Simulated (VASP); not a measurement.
# What goes wrong when AlFe is relaxed with a bad input

Some relaxations of AlFe get a fault in the input on purpose. Which of them show, and how? The starting structure is a measured crystal structure from the Crystallography Open Database. The first relaxation on each setting starts from this cell expanded by 3 % in volume.

Main program and level: VASP 6.6.1; Kohn-Sham DFT with plane waves and PAW; PBEsol.

## 1. Starting point

It takes space group Pm-3m (No. 221, cubic). The conventional cell has a = 2.910 Å, b = 2.910 Å, c = 2.910 Å, α = 90.00°, β = 90.00°, γ = 90.00°. Nearest to Fe lie 8 Al at 2.52 Å. Al has 8 Fe at 2.52 Å nearest. Farther neighbours are not listed.

## 2. Reference relaxation

This run starts from the cell of an earlier relaxation, which isn't shown; the restart sets up the plane waves anew.

INCAR

```
SYSTEM = AlFe
PREC = Accurate
ENCUT = 450
EDIFF = 1E-06
NELM = 100
ISMEAR = 1
SIGMA = 0.15
LREAL = .FALSE.
ALGO = Normal
GGA = PS
NBANDS = 12
ISPIN = 2
MAGMOM = 3 0
LMAXMIX = 4
LORBIT = 11
LWAVE = .FALSE.
LCHARG = .FALSE.
KPAR = 4
IBRION = 2
NSW = 50
ISIF = 3
EDIFFG = -0.006
```

POSCAR

```
AlFe
1.0
    2.8459696799      0.0000000000      0.0000000000
    0.0000000000      2.8459696799      0.0000000000
    0.0000000000      0.0000000000      2.8459696799
Fe Al
1 1
Direct
    0.5000000000      0.5000000000      0.5000000000
    0.0000000000      0.0000000000      0.0000000000
```

KPOINTS

```
Automatic mesh
0
Gamma
16 16 16
0 0 0
```

Potentials, in the order of the species: Fe and Al (PBE family, release 64).

Command:

```
mpirun -np 4 vasp_std
```

The program printed:

```text
[banner, memory and clock lines left out]
running    4 mpi-ranks, on    1 nodes
 distrk:  each k-point on    1 cores,    4 groups
 distr:  one band on    1 cores,    1 groups

 POSCAR found type information on POSCAR FeAl
 POSCAR found :  2 types and       2 ions
|                                                                             |
|               ----> ADVICE to this user running VASP <----                  |
|                                                                             |
|     You enforced a specific xc type in the INCAR file but a different       |
|     [... a line on the potential file left out ...]
|     I HOPE YOU KNOW WHAT YOU ARE DOING!                                     |
|                                                                             |

 LDA part: xc-table for (Slater+PW92), standard interpolation
 POSCAR, INCAR and KPOINTS ok, starting setup
 FFT: planning ... GRIDC
 FFT: planning ... GRID_SOFT
 FFT: planning ... GRID
 WAVECAR not read
 entering main loop
       N       E                     dE             d eps       ncg     rms          rms(c)
DAV:   1     0.289612736642E+02    0.28961E+02   -0.43189E+03  8088   0.840E+02
DAV:   2    -0.140700719385E+02   -0.43031E+02   -0.39490E+02  8056   0.156E+02
DAV:   3    -0.152951934449E+02   -0.12251E+01   -0.12047E+01  9756   0.321E+01
DAV:   4    -0.153135695135E+02   -0.18376E-01   -0.18367E-01  8936   0.349E+00
DAV:   5    -0.153141290681E+02   -0.55955E-03   -0.55954E-03  9772   0.681E-01    0.165E+01
DAV:   6    -0.171638233049E+02   -0.18497E+01   -0.52910E+01  8908   0.997E+01    0.173E+01
DAV:   7    -0.137916660991E+02    0.33722E+01   -0.29358E+01  8984   0.644E+01    0.291E+00
DAV:   8    -0.137470987876E+02    0.44567E-01   -0.22603E-01  9948   0.477E+00    0.161E+00
DAV:   9    -0.137303734849E+02    0.16725E-01   -0.37698E-02 10060   0.236E+00    0.880E-01
DAV:  10    -0.137278236563E+02    0.25498E-02   -0.13633E-03  9316   0.324E-01    0.242E-01
DAV:  11    -0.137277353292E+02    0.88327E-04   -0.24447E-04  9868   0.183E-01    0.122E-01
DAV:  12    -0.137277386494E+02   -0.33202E-05   -0.37917E-05  9616   0.675E-02    0.417E-02
DAV:  13    -0.137277240716E+02    0.14578E-04   -0.69895E-06  9028   0.341E-02    0.127E-02
DAV:  14    -0.137277231202E+02    0.95142E-06   -0.45443E-07  4516   0.632E-03
   1 F= -.13727723E+02 E0= -.13728008E+02  d E =-.137277E+02  mag=     0.6804
 curvature:   0.00 expect dE= 0.000E+00 dE for cont linesearch  0.000E+00
 trial: gam= 0.00000 g(F)=  0.000E+00 g(S)=  0.136E-05 ort = 0.000E+00 (trialstep = 0.100E+01)
 search vector abs. value=  0.136E-05
 reached required accuracy - stopping structural energy minimisation
```

The job ended after 15 s (4 MPI ranks of AMD EPYC 7R43, shared host; peak memory 0.58 GiB; 58 s of CPU time).

The logs omit lines about the potential files and the build; timing stands in the text.

From OUTCAR (step 2):

```text
ion  position               nearest neighbor table
   1  0.500  0.500  0.500-   2 2.46   2 2.46   2 2.46   2 2.46   2 2.46   2 2.46   2 2.46   2 2.46

  LATTYP: Found a simple cubic cell.
 ALAT       =     2.8459696799

 Subroutine GETGRP returns: Found 48 space group operations
 (whereof 48 operations were pure point group operations)

The static configuration has the point symmetry O_h .

 Found    165 irreducible k-points:

   k-points           NKPTS =    165   k-points in BZ     NKDIM =    165   number of bands    NBANDS=     12

   dimension x,y,z NGX =    20 NGY =   20 NGZ =   20
   dimension x,y,z NGXF=    40 NGYF=   40 NGZF=   40

   ENCUT  =  450.0 eV  33.07 Ry    5.75 a.u.   4.92  4.92  4.92*2*pi/ulx,y,z

   NELECT =      11.0000    total number of electrons

 k-points in reciprocal lattice and weights: Automatic mesh
   0.00000000  0.00000000  0.00000000       0.000
   0.06250000  0.00000000  0.00000000       0.001
   0.12500000  0.00000000  0.00000000       0.001
   0.18750000  0.00000000  0.00000000       0.001
   0.25000000  0.00000000  0.00000000       0.001
   0.31250000  0.00000000  0.00000000       0.001
   0.37500000  0.00000000  0.00000000       0.001
   0.43750000  0.00000000  0.00000000       0.001
   0.50000000  0.00000000  0.00000000       0.001
[...]
0.50000000  0.50000000  0.43750000       0.001
   0.50000000  0.50000000  0.50000000       0.000

 average (electrostatic) potential at core
       1 -40.2240       2 -70.5966

 E-fermi :   8.2075

 spin component 1
 k-point     1 :       0.0000    0.0000    0.0000
  band No.  band energies     occupation
    ...
      2       5.5552      1.00000
      3       5.5552      1.00000
      4       7.8985      1.00655
      5       7.8985      1.00655
      6       7.8985      1.00655
      7      14.7389      0.00000
      8      14.7389      0.00000
      9      14.7389      0.00000
     10      17.6796      0.00000
     11      17.6796      0.00000
    ...

 k-point     2 :       0.0625    0.0000    0.0000
  band No.  band energies     occupation
    ...
      2       5.5511      1.00000
      3       5.5778      1.00000
      4       7.8522      1.00204
      5       7.8522      1.00204
      6       7.9034      1.00730
      7      14.0446      0.00000
      8      14.8477      0.00000
      9      14.8477      0.00000
     10      17.6594      0.00000
     11      18.3278      0.00000
    ...

 k-point     3 :       0.1250    0.0000    0.0000
  band No.  band energies     occupation
    ...
      2       5.5224      1.00000
      3       5.6429      1.00000
      4       7.7252      1.00003
      5       7.7252      1.00003
      6       7.9172      1.00979
      7      12.7712      0.00000
      8      15.1626      0.00000
      9      15.1626      0.00000
     10      17.5994      0.00000
     11      19.4462      0.00000
    ...

 k-point     4 :       0.1875    0.0000    0.0000
  band No.  band energies     occupation
    ...
      2       5.4170      1.00000
      3       5.7429      1.00000
      4       7.5473      1.00000
      5       7.5473      1.00000
      6       7.9380      1.01455
      7      11.5095      0.00000
      8      15.6556      0.00000
      9      15.6556      0.00000
     10      17.5033      0.00000
     11      20.4572      0.00000
    ...

 k-point     5 :       0.2500    0.0000    0.0000
  band No.  band energies     occupation
    ...
      2       5.1478      1.00000
      3       5.8648      1.00000
      4       7.3530      1.00000
      5       7.3530      1.00000
      6       7.9626      1.02156
      7      10.4640     -0.00000
      8      16.2946      0.00000
      9      16.2946      0.00000
     10      17.3793      0.00000
     11      21.2873      0.00000
    ...

 k-point     6 :       0.3125    0.0000    0.0000
  band No.  band energies     occupation
    ...
      2       4.6305      1.00000
      3       5.9914      1.00000
      4       7.1725      1.00000
      5       7.1725      1.00000
      6       7.9874      1.02906
      7       9.7440     -0.00000
      8      17.0512      0.00000
      9      17.0512      0.00000
     10      17.2426      0.00000
     11      22.0094      0.00000
    ...

  Total       -0.0043358     -0.0043358     -0.0043358      0.0000000     -0.0000000      0.0000000
  in kB       -0.3013614     -0.3013614     -0.3013614      0.0000000     -0.0000000      0.0000000
  external PRESSURE =      -0.3013614 kB  Pullay stress =       0.0000000 kB

  energy-cutoff  :      450.00
  volume of cell :       23.05
      direct lattice vectors                 reciprocal lattice vectors
     2.845969680  0.000000000  0.000000000     0.351374088  0.000000000  0.000000000
     0.000000000  2.845969680  0.000000000     0.000000000  0.351374088  0.000000000
     0.000000000  0.000000000  2.845969680     0.000000000  0.000000000  0.351374088

 POSITION                                       TOTAL-FORCE (eV/Angst)
 -----------------------------------------------------------------------------------
      1.42298      1.42298      1.42298         0.000000      0.000000      0.000000
      0.00000      0.00000      0.00000         0.000000      0.000000      0.000000
 -----------------------------------------------------------------------------------
    total drift:                               -0.000000      0.000000      0.000000

  FREE ENERGIE OF THE ION-ELECTRON SYSTEM (eV)
  ---------------------------------------------------
  free  energy   TOTEN  =       -13.7277231202 eV

  energy  without entropy=      -13.7285786497  energy(sigma->0) =      -13.72800830

 reached required accuracy - stopping structural energy minimisation

 total charge
# of ion       s       p       d       tot
------------------------------------------
    1        0.446   0.526   6.521   7.493
    2        0.403   0.450   0.000   0.853
--------------------------------------------------
tot          0.849   0.976   6.521   8.346

 magnetization (x)
# of ion       s       p       d       tot
------------------------------------------
    1       -0.000   0.007   0.707   0.713
    2       -0.007  -0.015   0.000  -0.022
--------------------------------------------------
tot         -0.007  -0.007   0.707   0.692

[... 6 further parts left out ...]
```

The cell holds one magnetic atom, so no antiferromagnetic order fits into it. The PAW data sets were made with PBE, which is usual practice but a small mismatch for other functionals. The run keeps the 48 symmetry operations of its start, so it cannot find a distortion of lower symmetry.

The reference relaxation ends at 11.526 Å³ an atom.

## 3. Relaxation with the cell held fixed (ISIF = 2)

A slip made on purpose: the cell held fixed (ISIF = 2). Against step 2 the input has ISIF = 2 (also changed: NELM).

INCAR: that of step 2 with these lines changed.

```diff
@@ -4,3 +4,3 @@
 EDIFF = 1E-06
-NELM = 100
+NELM = 60
 ISMEAR = 1
@@ -20,3 +20,3 @@
 NSW = 50
-ISIF = 3
+ISIF = 2
 EDIFFG = -0.006
```

POSCAR

```
AlFe
1.0
    2.9388137551      0.0000000000      0.0000000000
    0.0000000000      2.9388137551      0.0000000000
    0.0000000000      0.0000000000      2.9388137551
Fe Al
1 1
Direct
    0.5000000000      0.5000000000      0.5000000000
    0.0000000000      0.0000000000      0.0000000000
```

KPOINTS is that of step 2.

Command:

```
mpirun -np 4 vasp_std
```

The program printed:

```text
[banner, memory and clock lines left out]
running    4 mpi-ranks, on    1 nodes
[...]
[... a notice as in an earlier step ...]

 LDA part: xc-table for (Slater+PW92), standard interpolation
 POSCAR, INCAR and KPOINTS ok, starting setup
[...]
entering main loop
       N       E                     dE             d eps       ncg     rms          rms(c)
DAV:   1     0.278801088631E+02    0.27880E+02   -0.42552E+03  8060   0.812E+02
DAV:   2    -0.140483271482E+02   -0.41928E+02   -0.38329E+02  8036   0.152E+02
DAV:   3    -0.152531861255E+02   -0.12049E+01   -0.11770E+01  9960   0.316E+01
DAV:   4    -0.152712324203E+02   -0.18046E-01   -0.18035E-01  8756   0.339E+00
[...]
DAV:  12    -0.136100339165E+02    0.12054E-04   -0.46910E-05  9744   0.655E-02    0.508E-02
DAV:  13    -0.136100309728E+02    0.29437E-05   -0.72638E-06  6852   0.255E-02    0.151E-02
DAV:  14    -0.136100319069E+02   -0.93410E-06   -0.21017E-06  5052   0.172E-02
   1 F= -.13610032E+02 E0= -.13609968E+02  d E =-.136100E+02  mag=     0.7438
[...]
reached required accuracy - stopping structural energy minimisation
```

Wall time 15 s (4 MPI ranks); peak memory 0.58 GiB.

Parts of OUTCAR (step 3):

```text
  Total       -2.3577529     -2.3577529     -2.3577529      0.0000000      0.0000000     -0.0000000
  in kB     -148.8307558   -148.8307558   -148.8307558      0.0000000      0.0000000     -0.0000000
  external PRESSURE =    -148.8307558 kB  Pullay stress =       0.0000000 kB

 POSITION                                       TOTAL-FORCE (eV/Angst)
 -----------------------------------------------------------------------------------
      1.46941      1.46941      1.46941         0.000000      0.000000      0.000000
      0.00000      0.00000      0.00000         0.000000      0.000000      0.000000
 -----------------------------------------------------------------------------------
    total drift:                               -0.000000      0.000000      0.000000

  FREE ENERGIE OF THE ION-ELECTRON SYSTEM (eV)
  ---------------------------------------------------
  free  energy   TOTEN  =       -13.6100319069 eV

  energy  without entropy=      -13.6098414452  energy(sigma->0) =      -13.60996842

 magnetization (x)
# of ion       s       p       d       tot
------------------------------------------
    1       -0.001   0.005   0.791   0.795
    2       -0.009  -0.018   0.000  -0.026
--------------------------------------------------
tot         -0.010  -0.012   0.791   0.769

[... 2 parts as in an earlier step ...]

[... 2 further parts left out ...]
[key lines of the parts left out:]
E-fermi :   7.2731
```

With the cell held fixed (ISIF = 2) the cell ends at 12.691 Å³ an atom, +10.11 % from the reference.

## 4. Relaxation with a loose electronic threshold

A slip made on purpose: a loose electronic threshold. Against step 2 the input has EDIFF = 0.01 (also changed: NELM and NSW).

INCAR: that of step 3 with these lines changed.

```diff
@@ -3,3 +3,3 @@
 ENCUT = 450
-EDIFF = 1E-06
+EDIFF = 0.01
 NELM = 60
@@ -19,4 +19,4 @@
 IBRION = 2
-NSW = 50
-ISIF = 2
+NSW = 30
+ISIF = 3
 EDIFFG = -0.006
```

POSCAR is that of step 3.

KPOINTS is that of step 3.

Command:

```
mpirun -np 4 vasp_std
```

The program printed:

```text
[... set-up lines as in an earlier step ...]
 entering main loop
       N       E                     dE             d eps       ncg     rms          rms(c)
[... 4 cycles as in an earlier step ...]
DAV:   5    -0.152717952576E+02   -0.56284E-03   -0.56282E-03  9820   0.675E-01    0.142E+01
DAV:   6    -0.172610175853E+02   -0.19892E+01   -0.54057E+01  8880   0.982E+01    0.190E+01
DAV:   7    -0.136516059077E+02    0.36094E+01   -0.30955E+01  9040   0.639E+01    0.328E+00
DAV:   8    -0.136275838102E+02    0.24022E-01   -0.24907E-01  9468   0.455E+00    0.178E+00
DAV:   9    -0.136138917518E+02    0.13692E-01   -0.29517E-02 10208   0.190E+00    0.118E+00
DAV:  10    -0.136101131242E+02    0.37786E-02   -0.30573E-03  9000   0.453E-01
   1 F= -.13610113E+02 E0= -.13610067E+02  d E =-.136101E+02  mag=     0.7394
[... from here on, the cycles between the ionic steps are left out ...]
   2 F= -.13618842E+02 E0= -.13618881E+02  d E =-.872914E-02  mag=     0.5878
   3 F= -.13735643E+02 E0= -.13736130E+02  d E =-.125530E+00  mag=     0.7006
   5 F= -.13729280E+02 E0= -.13729524E+02  d E =-.119167E+00  mag=     0.6834
   7 F= -.13694654E+02 E0= -.13694706E+02  d E =0.346253E-01  mag=     0.7098
   9 F= -.13723262E+02 E0= -.13723484E+02  d E =0.601730E-02  mag=     0.6887
  11 F= -.13729741E+02 E0= -.13729970E+02  d E =-.461342E-03  mag=     0.6851
  13 F= -.13727041E+02 E0= -.13727282E+02  d E =0.223855E-02  mag=     0.6854
  15 F= -.13726607E+02 E0= -.13726856E+02  d E =0.267239E-02  mag=     0.6854
  17 F= -.13726648E+02 E0= -.13726965E+02  d E =-.408602E-04  mag=     0.6760
  19 F= -.13730124E+02 E0= -.13730439E+02  d E =-.351660E-02  mag=     0.6798
  21 F= -.13728729E+02 E0= -.13729032E+02  d E =-.212206E-02  mag=     0.6794
  23 F= -.13728012E+02 E0= -.13728278E+02  d E =0.472413E-03  mag=     0.6829
  25 F= -.13728220E+02 E0= -.13728495E+02  d E =0.263911E-03  mag=     0.6830
  27 F= -.13728071E+02 E0= -.13728341E+02  d E =0.412995E-03  mag=     0.6829
  28 F= -.13728550E+02 E0= -.13728842E+02  d E =-.479184E-03  mag=     0.6795
 trial-energy change:   -0.000479  1 .order   -0.001492   -0.003011    0.000026
 step:   0.3307(harm=  0.3307)  dis= 0.00000  next Energy=   -13.729564 (dE=-0.149E-02)
 reached required accuracy - stopping structural energy minimisation
```

Wall time 1.8 min (4 MPI ranks); peak memory 0.62 GiB; 7.3 min of CPU time.

From OUTCAR (step 4):

```text
  Total        0.0030921      0.0030921      0.0030921     -0.0000000     -0.0000000     -0.0000000
  in kB        0.2154101      0.2154101      0.2154101     -0.0000000     -0.0000000     -0.0000000
  external PRESSURE =       0.2154101 kB  Pullay stress =       0.0000000 kB

 POSITION                                       TOTAL-FORCE (eV/Angst)
 -----------------------------------------------------------------------------------
      1.42190      1.42190      1.42190        -0.000000      0.000000      0.000000
     -0.00000      2.84381     -0.00000         0.000000     -0.000000      0.000000
 -----------------------------------------------------------------------------------
    total drift:                               -0.000000      0.000000      0.000000

  FREE ENERGIE OF THE ION-ELECTRON SYSTEM (eV)
  ---------------------------------------------------
  free  energy   TOTEN  =       -13.7285503148 eV

  energy  without entropy=      -13.7294262095  energy(sigma->0) =      -13.72884228

 magnetization (x)
# of ion       s       p       d       tot
------------------------------------------
    1       -0.000   0.007   0.706   0.713
    2       -0.007  -0.015   0.000  -0.022
--------------------------------------------------
tot         -0.007  -0.007   0.706   0.691

[... 2 parts as in an earlier step ...]

[... 2 further parts left out ...]
[key lines of the parts left out:]
E-fermi :   8.2342
```

Logs of long relaxations may skip ionic steps without a mark.

With a loose electronic threshold the cell ends at 11.499 Å³ an atom, -0.23 % from the reference.

(Part 1 of 2 ends here.)

[Lines on the potential files, build, host, timing and source positions are cut from VASP's logs without a mark.]

[Logs are printed without paths, hosts, clocks, repeated set-up lines and the standing remarks that a program may print on its own settings, such as how far it seeks lower states.]

[Hosts, paths, dates, database ids (printed as entryN), source tags and the programs' standing remarks are cut or masked in the printed files.]
